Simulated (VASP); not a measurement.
Computed with PBE GGA, VASP's PBE PAW potentials (set 64) (plane waves; VASP 6.6.1).

Input for VASP

INCAR:
```
SYSTEM  =  ZrS2
PREC  =  Accurate; ENCUT  =  480; LREAL  =  .FALSE.
LASPH  =  .TRUE.
EDIFF  =  1E-7; NELM  =  100; ALGO  =  Normal
LMAXMIX  =  4
ISMEAR  =  0; SIGMA  =  0.05
GGA  =  PE
ISIF  =  2
LWAVE  =  .FALSE.; LCHARG  =  .FALSE.
```

POSCAR:
```
ZrS2
1
    1.8431586764    -3.1445578291     0.0000000000
    1.8431586764     3.1445578291     0.0000000000
    0.0000000000     0.0000000000     6.3408382011
Zr S
1 2
Direct
  1.0000000000   1.0000000000   0.0000000000
  0.3333330000   0.6666670000   0.2283806171
  0.6666670000   0.3333330000   0.7716193829
```

**KPOINTS**
```
Automatic mesh
0
Gamma
6 6 4
0 0 0
```

POTCAR, in this order: Zr_sv S (PBE.64 set). Program: vasp_std.

What VASP printed:

### OUTCAR
```
 ion  position               nearest neighbor table
   1  0.000  0.000  0.000-   2 2.55   3 2.55   3 2.57   2 2.57   3 2.57   2 2.57
   2  0.333  0.667  0.228-   1 2.55   1 2.57   1 2.57
   3  0.667  0.333  0.772-   1 2.55   1 2.57   1 2.57
  LATTYP: Found a base centered orthorhombic cell.
 ALAT       =     3.6863173528
 B/A-ratio  =     1.7060700575
 C/A-ratio  =     1.7201010098
 Subroutine PRICEL returns:
 Original cell was already a primitive cell.
 Subroutine GETGRP returns: Found  4 space group operations
The static configuration has the point symmetry C_2h.
The dynamic configuration has the point symmetry C_2h.
 Subroutine INISYM returns: Found  4 space group operations
 Subroutine IBZKPT returns following result:
 Found     47 irreducible k-points:

 Following reciprocal coordinates:
            Coordinates               Weight
  0.000000  0.000000  0.000000      1.000000
  0.166667  0.000000  0.000000      4.000000
  0.333333  0.000000  0.000000      4.000000
  0.500000  0.000000  0.000000      2.000000
  0.166667  0.166667  0.000000      2.000000
  0.333333  0.166667  0.000000      4.000000
  0.500000  0.166667  0.000000      4.000000
 -0.333333  0.166667  0.000000      4.000000
 -0.166667  0.166667  0.000000      2.000000
  0.333333  0.333333  0.000000      2.000000
  0.500000  0.333333  0.000000      4.000000
 -0.333333  0.333333  0.000000      2.000000
  0.500000  0.500000  0.000000      1.000000
  0.000000  0.000000  0.250000      2.000000
  0.166667  0.000000  0.250000      4.000000
 -0.166667 -0.000000  0.250000      4.000000
  0.333333  0.000000  0.250000      4.000000
 -0.333333 -0.000000  0.250000      4.000000
  0.500000  0.000000  0.250000      4.000000
  0.166667  0.166667  0.250000      4.000000
  0.333333  0.166667  0.250000      4.000000
...
```

OSZICAR:
```
       N       E                     dE             d eps       ncg     rms          rms(c)
DAV:   1     0.172645620328E+03    0.17265E+03   -0.11666E+04  1504   0.130E+03
DAV:   2    -0.133405660122E+02   -0.18599E+03   -0.18414E+03  1952   0.307E+02
DAV:   3    -0.233675872490E+02   -0.10027E+02   -0.10011E+02  2760   0.675E+01
DAV:   4    -0.235418180720E+02   -0.17423E+00   -0.17420E+00  2112   0.837E+00
DAV:   5    -0.235468582078E+02   -0.50401E-02   -0.50400E-02  2464   0.111E+00    0.168E+01
DAV:   6    -0.214727102160E+02    0.20741E+01   -0.85433E+00  1776   0.165E+01    0.841E+00
DAV:   7    -0.214147202373E+02    0.57990E-01   -0.65562E-01  2320   0.489E+00    0.375E+00
DAV:   8    -0.214195726294E+02   -0.48524E-02   -0.85233E-02  1992   0.200E+00    0.704E-01
DAV:   9    -0.214204144683E+02   -0.84184E-03   -0.10416E-02  2192   0.719E-01    0.446E-01
DAV:  10    -0.214206923596E+02   -0.27789E-03   -0.17956E-03  2056   0.314E-01    0.153E-01
DAV:  11    -0.214206955724E+02   -0.32128E-05   -0.15130E-04  2080   0.844E-02    0.514E-02
DAV:  12    -0.214207331564E+02   -0.37584E-04   -0.72118E-05  1768   0.579E-02    0.305E-02
DAV:  13    -0.214207333448E+02   -0.18832E-06   -0.15951E-06  2304   0.771E-03    0.169E-02
DAV:  14    -0.214207346969E+02   -0.13522E-05   -0.35677E-06  2064   0.123E-02    0.265E-03
DAV:  15    -0.214207347753E+02   -0.78341E-07   -0.25713E-07  1672   0.300E-03
   1 F= -.21420735E+02 E0= -.21420735E+02  d E =-.133238E-14
```

### OUTCAR
```
------------------------ aborting loop because EDIFF is reached ----------------------------------------
  FORCE on cell =-STRESS in cart. coord.  units (eV):
  Direction    XX          YY          ZZ          XY          YZ          ZX
  --------------------------------------------------------------------------------------
  Total        0.3762140      1.1695017      0.4925320      0.0000000     -0.1629575      0.0000000
  in kB        8.2006182     25.4925011     10.7360873      0.0000000     -3.5521062      0.0000000
  external PRESSURE =      14.8097355 kB  Pullay stress =       0.0000000 kB
  volume of cell :       73.50
      direct lattice vectors                 reciprocal lattice vectors
     1.843158676 -3.144557829  0.000000000     0.271273443 -0.159004867  0.000000000
     1.843158676  3.144557829  0.000000000     0.271273443  0.159004867  0.000000000
     0.000000000  0.000000000  6.340838201     0.000000000  0.000000000  0.157707856
 POSITION                                       TOTAL-FORCE (eV/Angst)
 -----------------------------------------------------------------------------------
      0.00000      0.00000      0.00000         0.000000      0.000000      0.000000
      1.84316      1.04819      1.44812        -0.000000     -0.055710      0.129289
      1.84316     -1.04819      4.89271        -0.000000      0.055710     -0.129289
 -----------------------------------------------------------------------------------
    total drift:                                0.000000     -0.000000      0.000000
  FREE ENERGIE OF THE ION-ELECTRON SYSTEM (eV)
  ---------------------------------------------------
  free  energy   TOTEN  =       -21.4207347753 eV

  energy  without entropy=      -21.4207347753  energy(sigma->0) =      -21.42073478
```
(Selected blocks of OUTCAR.)

Without a dispersion term in the relaxation, distances and binding between the weakly bound layers, chains or molecules are unreliable, and so is what depends on them.

The compound is ZrS2 in the 1T layered structure. This cell was strained or had an atom moved on purpose.
